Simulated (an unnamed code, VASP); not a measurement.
# Hf (0001) in two plane-wave programs

Wanted: the spread between two codes on one cell, functional and k mesh. Of the first pair: The structure shown is the start of the unnamed-code relaxation below; VASP solves that cell, so the two are compared at the walk's first step.

Program: the unnamed code. Level of theory: plane waves, with VASP 6.6.1 beside it; PBE. Results are calculated unless marked as measured.

### Step 1. Set-up

The cell holds 4 atoms: 4 Hf. Cell: a = 3.200 Å, b = 3.200 Å, c = 25.594 Å, α = 90.0°, β = 90.0°, γ = 60.0°. Vacuum lies along c.

### Step 2. The unnamed code: relaxation, PBE

The unnamed code runs on its default PAW (the set named soft_2) files.

The two programs are compared at the cell with which this relaxation starts, whose forces are those of its first step.

The input, input.yaml:

```yaml
crystal:
  lattice:
    - [3.2, 0.0, 0.0]
    - [1.6, 2.7712812921, 0.0]
    - [0.0, 0.0, 25.5936]
  atoms:
    - { symbol: Hf, position: [0.6666666667, 0.6666666667, 0.3516504126] }
    - { symbol: Hf, position: [0.0, 0.0, 0.4505501375] }
    - { symbol: Hf, position: [0.6666666667, 0.6666666667, 0.5494498625] }
    - { symbol: Hf, position: [0.0, 0.0, 0.6483495874] }
kpoints:
  mp_grid: { grid: [12, 12, 1] }
hamiltonian:
  xc: pbe
scf:
  occupations: { method: fermi_dirac, width: 0.1 }
  convergence: { dr2_threshold: 1.0e-08 }
efield:
  axis: 3
  dipole_correction: true
  ramp_position: 0.97
  ramp_width: 0.06
relax:
  f_tol: 0.02
  max_steps: 60
  constraints: [{ sites: [0, 1] }]
output:
  write_potential: true
  write_density: true
  volumetric_format: npy
```

Started as:

```bash
$ dft run input.yaml --threads 4 --pin off --max-ram 16384MiB --backend cpu --events-out ev --progress --plain --runs-dir out
```

Numbers of over 12 decimals in the logs are rounded to 6 here.

The log of the run:

```text
Engine: dft, aarch64-unknown-linux-gnu
Pseudopotentials: kind: paw
Pseudopotential: Hf, paw, valence charge 26, recommended cutoff 420 eV (normal), Hf.paw
Functional definition: PBE
  parameter kappa = 0.804
  parameter beta = 0.066725
  exchange = pbe_x(kappa = kappa, mu = beta*pi^2/3)
  correlation = pbe_c(beta = beta)
Crystal: 4 atoms, lattice volume = 226.967 Å³
Basis set: ecut = 420 eV, 4501 PW (Γ), exchange–correlation on 48×48×360 points (8 copies of the dense FFT grid, shifted against one another)
Bands: 63, of which v1, the nominal top of the filled ones, is band 52 counted from 1 (51 counted from 0)
Symmetry: 6 space group operations
k-points: 19 of 144 (time reversal used)
Non-local potential: Hf, projectors of the file, l = 0: 3, l = 1: 2, l = 2: 2, l = 3: 3
PAW form: soft (Blöchl's): semilocal exchange-correlation on the pseudo side does not see the compensation charge
PAW one-centre angular grid: Hf, 590 points (default); XC on 64 Gauss nodes
Initial density: superposition of atomic densities (neutral atoms: chi_scale 0, normalization atom), corrected by the library's trained network
Initial wavefunctions: pseudopotential atomic-orbital guess
Functional: x = pbe(κ = 0.804, μ = 0.219515), c = pbe(β = 0.066725)
SCF iter   1: F=—  HF=-62883.574226 eV  |F-HF|=—  |Δ(HF+E_count)|=         —  Δρ=6.91e-3  dr2=2.48e0  ethr=1.77e-3  p=0.000 e·Å  D=2.71e-14 V/Å  ΔV_dip=-0.00 eV  dr2_dipole=5.24e-7  V_vac-E_F(+/−)=4.47/4.47 eV  ⟨swp⟩=5.7  Hψ=3956  notcnv=0
efield: sawtooth ramp at fractional position 0.9700 (set: `efield.ramp_position`, or a place that a band, a saddle search or an elastic batch's reference lends), width 0.0600; the density the first Hamiltonian is built on has a dipole p = 0.000 e·Å; the dipole correction subtracts the counter field D = 2.71e-14 V/Å, which shifts the + side's vacuum level by -0.00 eV against the − side's; the planar-averaged density in the ramp window peaks in size at 2.6e-5 e/Å³
preconditioner: auto → LDOS  [metal: Δε(μ)=0.011 eV  Ē_g=17.068 eV  σ=0.100 eV  W_gap=0.03  n_scr=60 (ndim 8)  ℏωp=24.1 eV  f_vac=0.553  D(μ)=6.26/eV (n_scr^D=18)  β→1.0]
SCF iter   2: F=—  HF=-62883.510512 eV  |F-HF|=—  |Δ(HF+E_count)|=   6.37e-2  Δρ=2.12e-3  dr2=5.30e-2  ethr=1.77e-3  p=-0.000 e·Å  D=-3.82e-6 V/Å  ΔV_dip=0.00 eV  dr2_dipole=6.74e-7  V_vac-E_F(+/−)=4.35/4.35 eV  ⟨swp⟩=2.1  Hψ=1531  notcnv=0  defer=7
SCF iter   3: F=—  HF=-62883.507732 eV  |F-HF|=—  |Δ(HF+E_count)|=   2.78e-3  Δρ=1.29e-3  dr2=1.82e-2  ethr=5.10e-5  p=0.000 e·Å  D=2.75e-6 V/Å  ΔV_dip=-0.00 eV  dr2_dipole=1.17e-7  V_vac-E_F(+/−)=4.38/4.38 eV  ⟨swp⟩=2.0  Hψ=2304  notcnv=0  defer=7
SCF iter   4: F=—  HF=-62883.506374 eV  |F-HF|=—  |Δ(HF+E_count)|=   1.36e-3  Δρ=3.13e-4  dr2=1.35e-3  ethr=1.75e-5  p=0.000 e·Å  D=1.63e-6 V/Å  ΔV_dip=-0.00 eV  dr2_dipole=2.59e-8  V_vac-E_F(+/−)=4.37/4.37 eV  ⟨swp⟩=1.8  Hψ=1505  notcnv=0  defer=7
SCF iter   5: F=—  HF=-62883.506585 eV  |F-HF|=—  |Δ(HF+E_count)|=   2.11e-4  Δρ=1.18e-4  dr2=3.29e-5  ethr=1.30e-6  p=0.000 e·Å  D=8.47e-7 V/Å  ΔV_dip=-0.00 eV  dr2_dipole=1.09e-8  V_vac-E_F(+/−)=4.36/4.36 eV  ⟨swp⟩=1.8  Hψ=1734  notcnv=0  defer=7
SCF iter   6: F=—  HF=-62883.506637 eV  |F-HF|=—  |Δ(HF+E_count)|=   5.19e-5  Δρ=4.63e-5  dr2=7.25e-6  ethr=3.16e-8  p=0.000 e·Å  D=5.79e-7 V/Å  ΔV_dip=-0.00 eV  dr2_dipole=1.52e-8  V_vac-E_F(+/−)=4.36/4.36 eV  ⟨swp⟩=2.2  Hψ=2138  notcnv=0  defer=7
SCF iter   7: F=—  HF=-62883.506507 eV  |F-HF|=—  |Δ(HF+E_count)|=   1.30e-4  Δρ=1.59e-5  dr2=7.02e-7  ethr=6.97e-9  p=0.000 e·Å  D=3.08e-7 V/Å  ΔV_dip=-0.00 eV  dr2_dipole=4.33e-9  V_vac-E_F(+/−)=4.36/4.36 eV  ⟨swp⟩=2.1  Hψ=2094  notcnv=0  defer=7
SCF iter   8: F=—  HF=-62883.506508 eV  |F-HF|=—  |Δ(HF+E_count)|=   1.20e-6  Δρ=6.71e-6  dr2=1.23e-7  ethr=6.75e-10  p=0.000 e·Å  D=2.18e-7 V/Å  ΔV_dip=-0.00 eV  dr2_dipole=8.53e-10  V_vac-E_F(+/−)=4.36/4.36 eV  ⟨swp⟩=2.1  Hψ=2101  notcnv=0  defer=7
SCF iter   9: F=—  HF=-62883.506508 eV  |F-HF|=—  |Δ(HF+E_count)|=   2.68e-7  Δρ=2.35e-6  dr2=1.92e-8  ethr=1.18e-10  p=0.000 e·Å  D=1.16e-7 V/Å  ΔV_dip=-0.00 eV  dr2_dipole=6.93e-14  V_vac-E_F(+/−)=4.36/4.36 eV  ⟨swp⟩=2.1  Hψ=2128  notcnv=0  defer=7
SCF iter  10: F=-62883.506508 eV  HF=-62883.506508 eV  |F-HF|=1.14e-8  |Δ(HF+E_count)|=   5.79e-8  Δρ=9.35e-7  dr2=3.60e-9  ethr=9.62e-12  p=0.000 e·Å  D=6.53e-8 V/Å  ΔV_dip=-0.00 eV  dr2_dipole=3.71e-14  V_vac-E_F(+/−)=4.36/4.36 eV  ⟨swp⟩=9.3  Hψ=8899  notcnv=0
SCF 1 converged in 10 iterations: F = -62883.506508 eV  dr2 = 3.60e-9
  greatest PAW one-centre occupation: 0.999 electrons in one spin orbital (limit 2), on the Hf atom at site 0 (counted from 0), in its partial waves of l = 0
relax step   1: F+E_penalty+E_count = -62883.50650814 eV  Δ(F+E_penalty+E_count) = +0.000e0 eV  max|allowed force component| = 8.192e-1 eV/Å  Δτ_max = 0.0000 Å  (10 SCF iters, accepted)
Initial density: handed on by an earlier stage of this run
[...]
preconditioner: auto → LDOS  [metal: Δε(μ)=0.009 eV  Ē_g=17.042 eV  σ=0.100 eV  W_gap=0.02  n_scr=60 (ndim 8)  ℏωp=24.1 eV  f_vac=0.554  D(μ)=6.18/eV (n_scr^D=18)  β→1.0]
SCF iter   2: F=—  HF=-62883.567979 eV  |F-HF|=—  |Δ(HF+E_count)|=   1.42e-4  Δρ=1.79e-4  dr2=3.66e-4  ethr=2.51e-6  p=0.002 e·Å  D=1.74e-3 V/Å  ΔV_dip=-0.04 eV  dr2_dipole=1.22e-5  V_vac-E_F(+/−)=4.34/4.38 eV  ⟨swp⟩=2.0  Hψ=1515  notcnv=0  defer=9
SCF iter   3: F=—  HF=-62883.567967 eV  |F-HF|=—  |Δ(HF+E_count)|=   1.25e-5  Δρ=8.58e-5  dr2=3.95e-5  ethr=3.52e-7  p=0.002 e·Å  D=1.86e-3 V/Å  ΔV_dip=-0.05 eV  dr2_dipole=3.65e-8  V_vac-E_F(+/−)=4.33/4.38 eV  ⟨swp⟩=2.0  Hψ=2093  notcnv=0  defer=9
SCF iter   4: F=—  HF=-62883.567971 eV  |F-HF|=—  |Δ(HF+E_count)|=   4.31e-6  Δρ=2.41e-5  dr2=7.73e-6  ethr=3.79e-8  p=0.002 e·Å  D=1.84e-3 V/Å  ΔV_dip=-0.05 eV  dr2_dipole=2.66e-6  V_vac-E_F(+/−)=4.33/4.38 eV  ⟨swp⟩=2.0  Hψ=2095  notcnv=0  defer=9
SCF iter   5: F=—  HF=-62883.567835 eV  |F-HF|=—  |Δ(HF+E_count)|=   1.36e-4  Δρ=9.27e-6  dr2=2.80e-7  ethr=7.43e-9  p=0.002 e·Å  D=1.84e-3 V/Å  ΔV_dip=-0.05 eV  dr2_dipole=1.37e-9  V_vac-E_F(+/−)=4.33/4.38 eV  ⟨swp⟩=2.0  Hψ=1657  notcnv=0  defer=9
SCF iter   6: F=—  HF=-62883.567835 eV  |F-HF|=—  |Δ(HF+E_count)|=   7.87e-8  Δρ=3.23e-6  dr2=5.28e-8  ethr=2.69e-10  p=0.002 e·Å  D=1.85e-3 V/Å  ΔV_dip=-0.05 eV  dr2_dipole=4.35e-9  V_vac-E_F(+/−)=4.33/4.38 eV  ⟨swp⟩=2.0  Hψ=2116  notcnv=0  defer=9
SCF iter   7: F=—  HF=-62883.567835 eV  |F-HF|=—  |Δ(HF+E_count)|=   3.57e-8  Δρ=1.30e-6  dr2=1.03e-8  ethr=9.62e-12  p=0.002 e·Å  D=1.86e-3 V/Å  ΔV_dip=-0.05 eV  dr2_dipole=3.94e-10  V_vac-E_F(+/−)=4.33/4.38 eV  ⟨swp⟩=10.3  Hψ=9635  notcnv=0
SCF iter   8: F=-62883.567835 eV  HF=-62883.567835 eV  |F-HF|=5.09e-11  |Δ(HF+E_count)|=   6.89e-9  Δρ=5.25e-7  dr2=1.69e-9  ethr=9.62e-12  p=0.002 e·Å  D=1.86e-3 V/Å  ΔV_dip=-0.05 eV  dr2_dipole=5.32e-10  V_vac-E_F(+/−)=4.33/4.38 eV  ⟨swp⟩=9.7  Hψ=8498  notcnv=0
SCF 5 converged in 8 iterations: F = -62883.567835 eV  dr2 = 1.69e-9
relax step   5: F+E_penalty+E_count = -62883.56783470 eV  Δ(F+E_penalty+E_count) = -1.984e-4 eV  max|allowed force component| = 1.704e-3 eV/Å  Δτ_max = 0.0094 Å  (8 SCF iters, accepted)
NSCF: frozen V_eff on 19 k-points
the band table was solved once a step of the walk had ended and its energy, with any forces and stress, was formed, with the checks that follow a solve (5245 applications of the Hamiltonian). They found nothing against the state; the energy, forces and stress were not computed again (output.eigenvalues in the input reference)
WARN: The output density's exchange-correlation potential varies sharply where the density is thin. Do not read a vacuum level from v_tot or v_xc, or from such a field of the output density. On a cell that repeats whose density bears no net charge and no dipole along the vacuum's axis use v_es (v_loc + v_h of the components); under efield.dipole_correction with no amplitude use v_es + v_field, which holds any externa [...]
SCF converged after 8 iterations
Free energy (F): -62883.567835 eV
Harris-Foulkes:  -62883.567835 eV  (|F-HF|=5.09e-11)
Internal energy: -62883.372085 eV  (E = F + TS)
E sigma→0 (E₀):  -62883.469960 eV
Entropy (-TS):   -0.195750 eV (-48.937 meV/atom)
Fermi energy:    5.322127 eV
Dipole field:    D = 0.001891 V/Å  (p = 0.002372 e·Å, saw-weighted, corrected)
Work function:   Φ+ = 4.3323 eV   Φ− = 4.3807 eV
Levels:          The Fermi level and band energies are counted from a zero that moves with the ramp; work functions are not
--- Per-component energies (eV) ---
  E_band       = -1375.554868
  E_kinetic    = 1692.852933
  E_local      = -198039.683772  (includes V_loc(G=0)·N_el)
  E_nonlocal   = -4977.793772
  E_hartree    = 97660.541322
  E_xc         = -1197.750381
  E_vxc        = -1061.044369  (∫ρ·V_xc dr)
  E_paw        = -27710.418735  (= ΣΔE_a)
  E_vpaw       = 5689.037659  (= ΣTr[D̂ρ^β])
  E_aug_tail   = -0.000005  (compensation charges beyond the density's cutoff)
  E_efield     = 0.000002  (sawtooth field / dipole correction)
  E_vefield    = -0.003193  (∫n·V_field dr)
  E_ewald      = 69688.880323
  E_smearing   = -0.195750  (= −TS)
  E_closure    = -0.000000  (closes the sum)
  Σ components = -62883.567835   (vs F -62883.567835, Δ=0.00e0)
--- Forces (eV/Å), atoms counted from 1 ---
  atom   1  Hf    -0.00000000     0.00000000     0.66028476
  atom   2  Hf     0.00000000    -0.00000000    -0.65727949
  atom   3  Hf    -0.00000000     0.00000000    -0.00130238
  atom   4  Hf     0.00000000    -0.00000000    -0.00170409
  max |Σ_I F_I| component: 1.19e-6 eV/Å
--- Band table (eV; the first three rows and the last of 19) ---
  k-point 0: bands = [... 48 lower, 5.0697, 5.3423, 5.7534, 6.0479, 6.3967, 6.3967, 6.4979, 6.4979, ... 7 higher]
  k-point 1: bands = [... 48 lower, 4.9871, 5.2870, 5.5948, 5.9285, 6.2135, 6.2357, 6.5548, 6.5574, ... 7 higher]
  k-point 2: bands = [... 48 lower, 4.6880, 4.9972, 5.1933, 5.5914, 5.7265, 5.9912, 6.3752, 6.6642, ... 7 higher]
  k-point 18: bands = [... 48 lower, 4.0352, 4.2042, 4.2896, 5.2805, 5.3081, 5.4817, 5.5196, 5.7372, ... 7 higher]
--- Relaxed structure (5 steps of the walk, 4 accepted, 0 SCFs on fresh bases) ---
  F+E_penalty+E_count = -62883.56783470 eV   max|allowed force component| = 1.704e-3 eV/Å
  atoms:
    - { symbol: Hf, position: [0.666667, 0.666667, 0.3516504126] }
    - { symbol: Hf, position: [0.0, 0.0, 0.4505501375] }
    - { symbol: Hf, position: [0.666667, 0.666667, 0.553686] }
    - { symbol: Hf, position: [0, 0, 0.646654] }
```

The job ended after 34 s (4 threads of Arm Neoverse V1, shared host; peak memory 0.71 GiB).

### Step 3. VASP: single point, PBE, start cell, pair 1

The same cell, functional, mesh and smearing now go to VASP, with its own data sets.

Lines of VASP's logs that name or quote its potential files are left out.

The input, INCAR:

```
SYSTEM = Hf
PREC = Accurate
ENCUT = 400
EDIFF = 1E-06
NELM = 120
ISMEAR = -1
SIGMA = 0.1
LREAL = .FALSE.
ALGO = Normal
GGA = PE
NBANDS = 26
LASPH = .TRUE.
LORBIT = 11
LWAVE = .FALSE.
LCHARG = .FALSE.
ISIF = 2
LDIPOL = .TRUE.
IDIPOL = 3
DIPOL = 0.5 0.5 0.5
LVHAR = .TRUE.
GGA_COMPAT = .FALSE.
NELMDL = -8
KPAR = 4
```

The input, POSCAR:

```
Hf
1.0
    3.2000000000      0.0000000000      0.0000000000
    1.6000000000      2.7712812921      0.0000000000
    0.0000000000      0.0000000000     25.5936000000
Hf
4
Direct
    0.6666666166      0.6666666916      0.3516504126
    0.9999999500      0.0000000250      0.4505501375
    0.6666666166      0.6666666916      0.5494498625
    0.9999999500      0.0000000250      0.6483495874
```

The input, KPOINTS:

```
Automatic mesh
0
Gamma
12 12 1
0 0 0
```

Potentials, in the order of the species: Hf_pv (PBE family, release 64).

Started as:

```bash
$ mpirun -np 4 vasp_std
```

The log of the run:

```text
[banner, memory and clock lines left out]
running    4 mpi-ranks, on    1 nodes
 distrk:  each k-point on    1 cores,    4 groups
 distr:  one band on    1 cores,    1 groups

 POSCAR found type information on POSCAR Hf
 POSCAR found :  1 types and       4 ions
 LDA part: xc-table for (Slater+PW92), standard interpolation
 POSCAR, INCAR and KPOINTS ok, starting setup
 FFT: planning ... GRIDC
 FFT: planning ... GRID_SOFT
 FFT: planning ... GRID
 WAVECAR not read
 entering main loop
       N       E                     dE             d eps       ncg     rms          rms(c)
DAV:   1     0.117286021703E+03    0.11729E+03   -0.20372E+04  1372   0.105E+03
DAV:   2    -0.320527256592E+02   -0.14934E+03   -0.14689E+03  1204   0.247E+02
DAV:   3    -0.406099998600E+02   -0.85573E+01   -0.82853E+01  1268   0.442E+01
DAV:   4    -0.409980940630E+02   -0.38809E+00   -0.38277E+00  1428   0.886E+00
DAV:   5    -0.410079221741E+02   -0.98281E-02   -0.97938E-02  1406   0.130E+00
DAV:   6    -0.410083089242E+02   -0.38675E-03   -0.38584E-03  1460   0.246E-01
DAV:   7    -0.410083206917E+02   -0.11768E-04   -0.11727E-04  1420   0.424E-02
DAV:   8    -0.410083212525E+02   -0.56082E-06   -0.55892E-06  1196   0.887E-03    0.903E+01
DAV:   9    -0.455563513113E+02   -0.45480E+01   -0.10030E+02  1376   0.276E+01    0.587E+01
DAV:  10    -0.531411262612E+02   -0.75848E+01   -0.29806E+02  1306   0.297E+01    0.601E+01
DAV:  11    -0.376898407124E+02    0.15451E+02   -0.11554E+02  1326   0.224E+01    0.154E+01
DAV:  12    -0.383819708034E+02   -0.69213E+00   -0.10647E+01  1302   0.937E+00    0.200E+01
DAV:  13    -0.378669262750E+02    0.51504E+00   -0.18763E+00  1288   0.470E+00    0.136E+01
DAV:  14    -0.378751584682E+02   -0.82322E-02   -0.10914E-01  1410   0.137E+00    0.140E+01
[...]
DAV:  26    -0.377503078171E+02   -0.96533E-05   -0.11872E-04  1290   0.291E-02    0.691E-02
DAV:  27    -0.377503218436E+02   -0.14026E-04   -0.15010E-05  1390   0.185E-02    0.280E-02
DAV:  28    -0.377503344984E+02   -0.12655E-04   -0.27945E-06   738   0.802E-03    0.152E-02
DAV:  29    -0.377503368632E+02   -0.23648E-05   -0.19837E-06   630   0.475E-03    0.985E-03
DAV:  30    -0.377503400280E+02   -0.31647E-05   -0.49427E-07   628   0.362E-03    0.969E-03
DAV:  31    -0.377503419459E+02   -0.19180E-05   -0.29971E-07   612   0.206E-03    0.109E-02
DAV:  32    -0.377503435967E+02   -0.16508E-05   -0.58930E-07   588   0.275E-03    0.278E-03
DAV:  33    -0.377503442320E+02   -0.63531E-06   -0.11850E-07   572   0.160E-03
   1 F= -.37750344E+02 E0= -.37645906E+02  d E =-.208876E+00
```

[end of part 1 of 2]

[Lines on the potential files, build, host, timing and source positions are cut from VASP's logs without a mark.]

[Logs are printed without paths, hosts, clocks, repeated set-up lines and the standing remarks that a program may print on its own settings, such as how far it seeks lower states.]

[Hosts, paths, dates, database ids (printed as entryN), source tags and the programs' standing remarks are cut or masked in the printed files.]

[VASP runs that did not converge can be left out without a line of their own.]
